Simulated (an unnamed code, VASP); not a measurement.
# AlGaAs2: VASP beside the unnamed code, part 2 of 2

Aim: how closely do two programs agree when they are given the same cell, functional and k mesh? The cell is generated by rule, not measured, and may not be a known phase. The cell is taken from a series of runs on this material, whose earlier steps may have relaxed, scaled, displaced or heated it; both programs get it as it stands.

VASP 6.6.1 and the unnamed code.

So far: The starting structure; the unnamed code: single point, PBEsol, spin-orbit coupling.

### 3. VASP: single point, PBEsol, spin-orbit coupling

Level of this step: PBEsol, spin-orbit coupling; plane waves and PAW (Ga_d, As, Al); invented cell (VASP).

The same cell, functional, mesh and smearing now go to VASP, with its own data sets.

Lines of VASP's logs that name or quote its potential files are left out.

Input file INCAR:

```
SYSTEM = AlGaAs2
PREC = Accurate
ENCUT = 500
EDIFF = 1E-06
NELM = 200
ISMEAR = -1
SIGMA = 0.02
LREAL = .FALSE.
ALGO = Normal
GGA = PS
LNONCOLLINEAR = .TRUE.
MAGMOM = 0 0 0 0 0 0 0 0 0 0 0 0 0 0 0 0 0 0 0 0 0 0 0 0
NBANDS = 68
GGA_COMPAT = .FALSE.
LASPH = .TRUE.
LSORBIT = .TRUE.
LORBIT = 11
LWAVE = .FALSE.
LCHARG = .FALSE.
ISIF = 2
EFERMI = MIDGAP
KPAR = 2
```

Input file POSCAR:

```
AlGaAs2
1.0
    4.0120320543      0.0000000000      0.0000000000
    0.0000000000      4.0121092256      0.0000000000
    0.0000000000      0.0000000000     11.3078709731
Ga As Al
2 4 2
Direct
    0.0000000000      1.0000000000      0.0626570106
    0.5000000000      0.5000000000      0.3118804837
    0.5000000000      1.0000000000      0.1872687471
    0.0000000000      0.5000000000      0.4369554462
    0.5000000000      1.0000000000      0.6872687472
    0.0000000000      0.5000000000      0.9375820481
    0.0000000000      1.0000000000      0.5619321040
    0.5000000000      0.5000000000      0.8126053902
```

Input file KPOINTS:

```
Automatic mesh
0
Gamma
6 6 2
0 0 0
```

The projector-augmented-wave data sets are Ga_d, As and Al (PBE family, release 64).

On the command line:

```sh
mpirun -np 2 vasp_ncl
```

Numbers of over 12 decimals in the logs are rounded to 6 here.

The log of the run:

```text
[banner, memory and clock lines left out]
running    2 mpi-ranks, on    1 nodes
 distrk:  each k-point on    1 cores,    2 groups
 distr:  one band on    1 cores,    1 groups

 POSCAR found type information on POSCAR GaAsAl
 POSCAR found :  3 types and       8 ions
|                                                                             |
|               ----> ADVICE to this user running VASP <----                  |
|                                                                             |
|     You enforced a specific xc type in the INCAR file but a different       |
|     [... a line on the potential file left out ...]
|     I HOPE YOU KNOW WHAT YOU ARE DOING!                                     |
|                                                                             |

 LDA part: xc-table for (Slater+PW92), standard interpolation
 POSCAR, INCAR and KPOINTS ok, starting setup
 FFT: planning ... GRIDC
 FFT: planning ... GRID_SOFT
 FFT: planning ... GRID
 WAVECAR not read
 entering main loop
       N       E                     dE             d eps       ncg     rms          rms(c)
DAV:   1     0.428088920556E+03    0.42809E+03   -0.20081E+04  4504   0.172E+03
DAV:   2     0.398175933930E+02   -0.38827E+03   -0.36955E+03  4944   0.465E+02
DAV:   3    -0.334743026658E+02   -0.73292E+02   -0.69908E+02  5136   0.156E+02
DAV:   4    -0.390402817507E+02   -0.55660E+01   -0.54976E+01  5492   0.429E+01
DAV:   5    -0.392627900310E+02   -0.22251E+00   -0.22187E+00  5864   0.850E+00    0.629E+00
DAV:   6    -0.384839328271E+02    0.77886E+00   -0.11455E+00  6320   0.121E+01    0.350E+00
DAV:   7    -0.383342647494E+02    0.14967E+00   -0.82638E-01  5212   0.409E+00    0.103E+00
DAV:   8    -0.383289712631E+02    0.52935E-02   -0.12008E-01  5672   0.386E+00    0.270E-01
DAV:   9    -0.383287406009E+02    0.23066E-03   -0.11796E-02  6000   0.146E+00    0.121E-01
DAV:  10    -0.383289958211E+02   -0.25522E-03   -0.17932E-03  5464   0.268E-01    0.563E-02
DAV:  11    -0.383290722929E+02   -0.76472E-04   -0.24191E-04  6016   0.186E-01    0.237E-02
DAV:  12    -0.383291134278E+02   -0.41135E-04   -0.68476E-05  4900   0.754E-02    0.860E-03
DAV:  13    -0.383291163910E+02   -0.29633E-05   -0.97591E-06  5612   0.474E-02    0.400E-03
DAV:  14    -0.383291166748E+02   -0.28372E-06   -0.25195E-06  4752   0.341E-02
   1 F= -.38329117E+02 E0= -.38329117E+02  d E =-.102342E-11  mag=    -0.0000     0.0000     0.0000
```

Hardware: 2 MPI ranks of Intel Xeon 6975P-C (Granite Rapids), shared host.

Parts of OUTCAR (step 3):

```text
ion  position               nearest neighbor table
   1  0.000  0.000  0.063-   3 2.45   3 2.45   6 2.45   6 2.45
   2  0.500  0.500  0.312-   3 2.45   3 2.45   4 2.45   4 2.45
   3  0.500  0.000  0.187-   1 2.45   1 2.45   2 2.45   2 2.45
   4  0.000  0.500  0.437-   7 2.45   7 2.45   2 2.45   2 2.45
   5  0.500  0.000  0.687-   7 2.46   7 2.46   8 2.46   8 2.46
   6  0.000  0.500  0.938-   8 2.45   8 2.45   1 2.45   1 2.45
   7  0.000  0.000  0.562-   4 2.45   4 2.45   5 2.46   5 2.46
   8  0.500  0.500  0.813-   6 2.45   6 2.45   5 2.46   5 2.46

  LATTYP: Found a simple orthorhombic cell.
 ALAT       =     4.0120320543
 B/A-ratio  =     1.0000192350
 C/A-ratio  =     2.8184896880

 Subroutine GETGRP returns: Found  4 space group operations
 (whereof  4 operations were pure point group operations)

The static configuration has the point symmetry C_2v.

 Found     32 irreducible k-points:

   k-points           NKPTS =     32   k-points in BZ     NKDIM =     32   number of bands    NBANDS=     68

   dimension x,y,z NGX =    30 NGY =   30 NGZ =   84
   dimension x,y,z NGXF=    60 NGYF=   60 NGZF=  168

   ENCUT  =  500.0 eV  36.75 Ry    6.06 a.u.   7.31  7.31 20.62*2*pi/ulx,y,z

   NELECT =      52.0000    total number of electrons

 k-points in reciprocal lattice and weights: Automatic mesh
   0.00000000  0.00000000  0.00000000       0.014
   0.16666667  0.00000000  0.00000000       0.028
   0.33333333  0.00000000  0.00000000       0.028
   0.50000000  0.00000000  0.00000000       0.014
   0.00000000  0.16666667  0.00000000       0.028
   0.16666667  0.16666667  0.00000000       0.056
   0.33333333  0.16666667  0.00000000       0.056
   0.50000000  0.16666667  0.00000000       0.028
   0.00000000  0.33333333  0.00000000       0.028
[...]
0.33333333  0.50000000  0.50000000       0.028
   0.50000000  0.50000000  0.50000000       0.014

 average (electrostatic) potential at core
       1 -66.0589       2 -66.0592       3 -50.0167       4 -49.8444       5 -49.6999
       6 -49.8444       7 -76.1968       8 -76.1968

 E-fermi :   4.3526

 k-point     1 :       0.0000    0.0000    0.0000
  band No.  band energies     occupation
    ...
     48       3.5518      1.00000
     49       3.8630      1.00000
     50       3.8630      1.00000
     51       3.8639      1.00000
     52       3.8639      1.00000
     53       4.8412      0.00000
     54       4.8412      0.00000
     55       5.0835      0.00000
     56       5.0835      0.00000
     57       5.5476      0.00000
    ...

 k-point     2 :       0.1667    0.0000    0.0000
  band No.  band energies     occupation
    ...
     48       2.3745      1.00000
     49       3.1342      1.00000
     50       3.1808      1.00000
     51       3.6849      1.00000
     52       3.6897      1.00000
     53       5.4646      0.00000
     54       5.4723      0.00000
     55       5.9572      0.00000
     56       5.9733      0.00000
     57       6.4151      0.00000
    ...

 k-point     3 :       0.3333    0.0000    0.0000
  band No.  band energies     occupation
    ...
     48       2.6333      1.00000
     49       2.6440      1.00000
     50       2.6516      1.00000
     51       3.3244      1.00000
     52       3.3261      1.00000
     53       5.7344      0.00000
     54       5.7491      0.00000
     55       5.8059      0.00000
     56       5.8272      0.00000
     57       6.1714      0.00000
    ...

  Total        0.2242720      0.2208197      0.2177308      0.0000000      0.0000000      0.0000000
  in kB        1.9740932      1.9437055      1.9165157      0.0000000      0.0000000      0.0000000
  external PRESSURE =       1.9447714 kB  Pullay stress =       0.0000000 kB

  energy-cutoff  :      500.00
  volume of cell :      182.02
      direct lattice vectors                 reciprocal lattice vectors
     4.012032054  0.000000000  0.000000000     0.249250252  0.000000000  0.000000000
     0.000000000  4.012109226  0.000000000     0.000000000  0.249245458  0.000000000
     0.000000000  0.000000000 11.307870973     0.000000000  0.000000000  0.088433977

 POSITION                                       TOTAL-FORCE (eV/Angst)
 -----------------------------------------------------------------------------------
      0.00000      0.00000      0.70852         0.000000      0.000000      0.002234
      2.00602      2.00605      3.52670         0.000000      0.000000     -0.002435
      2.00602      0.00000      2.11761         0.000000      0.000000      0.000174
      0.00000      2.00605      4.94104         0.000000      0.000000     -0.010523
      2.00602      0.00000      7.77155         0.000000      0.000000      0.000134
      0.00000      2.00605     10.60206         0.000000      0.000000      0.010742
      0.00000      0.00000      6.35426         0.000000      0.000000     -0.002243
      2.00602      2.00605      9.18884         0.000000      0.000000      0.001917
 -----------------------------------------------------------------------------------
    total drift:                                0.000000      0.000000      0.000103

  FREE ENERGIE OF THE ION-ELECTRON SYSTEM (eV)
  ---------------------------------------------------
  free  energy   TOTEN  =       -38.3291166748 eV

  energy  without entropy=      -38.3291166748  energy(sigma->0) =      -38.32911667

 Spin-Orbit-Coupling matrix elements
 Ion:    1  E_soc:     -0.0119559
 Ion:    2  E_soc:     -0.0119562
 Ion:    3  E_soc:     -0.0238770
 Ion:    4  E_soc:     -0.0234468
 Ion:    5  E_soc:     -0.0229811
 Ion:    6  E_soc:     -0.0234468
 Ion:    7  E_soc:     -0.0001858
 Ion:    8  E_soc:     -0.0001858

 total charge
# of ion       s       p       d       tot
------------------------------------------
    1        0.880   0.795   9.994  11.668
    2        0.880   0.795   9.994  11.668
    3        1.211   1.590   0.031   2.832
    4        1.204   1.635   0.028   2.866
    5        1.198   1.677   0.024   2.899
    6        1.204   1.635   0.028   2.866
    7        0.404   0.368   0.000   0.772
    8        0.404   0.368   0.000   0.772
--------------------------------------------------
tot          7.383   8.862  20.098  36.342

 magnetization (x)
# of ion       s       p       d       tot
------------------------------------------
    1        0.000   0.000   0.000   0.000
    2        0.000   0.000   0.000   0.000
    3        0.000   0.000   0.000   0.000
    4        0.000   0.000   0.000   0.000
    5        0.000   0.000   0.000   0.000
    6        0.000   0.000   0.000   0.000
    7        0.000   0.000   0.000   0.000
    8        0.000   0.000   0.000   0.000
--------------------------------------------------
tot          0.000   0.000   0.000   0.000

 magnetization (y)
# of ion       s       p       d       tot
------------------------------------------
    1        0.000   0.000   0.000   0.000
    2        0.000   0.000   0.000   0.000
    3        0.000   0.000   0.000   0.000
    4        0.000   0.000   0.000   0.000
    5        0.000   0.000   0.000   0.000
    6        0.000   0.000   0.000   0.000
    7        0.000   0.000   0.000   0.000
    8        0.000   0.000   0.000   0.000
--------------------------------------------------
tot          0.000   0.000   0.000   0.000

 magnetization (z)
# of ion       s       p       d       tot
------------------------------------------
    1        0.000   0.000   0.000   0.000
    2        0.000   0.000   0.000   0.000
    3        0.000   0.000   0.000   0.000
    4        0.000   0.000   0.000   0.000
    5        0.000   0.000   0.000   0.000
    6        0.000   0.000   0.000   0.000
    7        0.000   0.000   0.000   0.000
    8        0.000   0.000   0.000   0.000
--------------------------------------------------
tot          0.000   0.000   0.000   0.000

[... 3 further parts left out ...]
```

The run ends at a pressure of 0.19 GPa, with forces up to 0.011 eV/Å.

### 4. Differences

Known differences besides the potentials themselves: spin-orbit coupling enters by fully relativistic files in the unnamed code and inside the spheres in VASP; the data sets hold 92 valence electrons in the unnamed code (on its fully relativistic PAW (standard-fr) files) and 52 in VASP; the cutoff is 420 eV in the unnamed code and 500 eV in VASP; the unnamed code makes its cores anew for this functional, VASP keeps those of its PBE data sets. Total energies have different zeros and are not compared.

Both answers:

| quantity | unnamed code | VASP | difference |
| --- | --- | --- | --- |
| pressure (GPa) | -0.01 | 0.19 | -0.20 |
| gap on the k mesh (eV) | 0.965 | 0.977 | -0.012 |

The largest component of a force difference here is 9 meV/Å. A gap on the mesh is an upper bound, since the band edges may lie between its points.

### 5. Results

```json
{"difference in gap on the k mesh (single point, PBEsol, spin-orbit coupling)": "-0.012 eV"}
```

In words: The difference in gap on the k mesh is -0.012 eV (single point, PBEsol, spin-orbit coupling), within the 0.08 eV picked in this series as the mark of a large difference. The data sets hold unlike numbers of valence electrons (92 in the unnamed code and 52 in VASP), so part of the differences may come from the potentials. How closely two codes agree says nothing of how well the functional describes the real material.

[Lines on the potential files, build, host, timing and source positions are cut from VASP's logs without a mark.]

[Logs are printed without paths, hosts, clocks, repeated set-up lines and the standing remarks that a program may print on its own settings, such as how far it seeks lower states.]

[Hosts, paths, dates, database ids (printed as entryN), source tags and the programs' standing remarks are cut or masked in the printed files.]

[VASP runs that did not converge can be left out without a line of their own.]
